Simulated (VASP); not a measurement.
Here is a VASP 6.6.1 calculation.

The input INCAR:

```
PREC = Accurate
ENCUT = 520
EDIFF = 1E-7
ISMEAR = -1
SIGMA = 0.08
LREAL = F
LASPH = T
NELM = 80
ALGO = Normal
ISIF = 2
LWAVE = F
LCHARG = F
GGA = PS
NBANDS = 8
```

KPOINTS

```
regular mesh
0
Gamma
  19 19 19
```

File POSCAR:

```
Li
1.0
   -1.4435260979      1.4435260979      1.4435260979
    1.4435260979     -1.4435260979      1.4435260979
    1.4435260979      1.4435260979     -1.4435260979
Li
1
Direct
    0.0000000000      0.0000000000      0.0000000000
```

Potentials or basis: VASP PAW PBE potentials, release 64 (Li_sv).

The run is started by

```bash
$ cat potpaw_PBE.64/Li_sv/POTCAR > POTCAR
$ mpirun -np 1 vasp_std > vasp.out
```

**Question.** Estimate the band gap on the k mesh.

**Answer.** None (metal or under the smearing width).

Timing: the PBEsol single point behind this took 9.4 s of wall time on one MPI rank of Intel Xeon 6975P-C (Granite Rapids). The host was shared, so the time is rough.
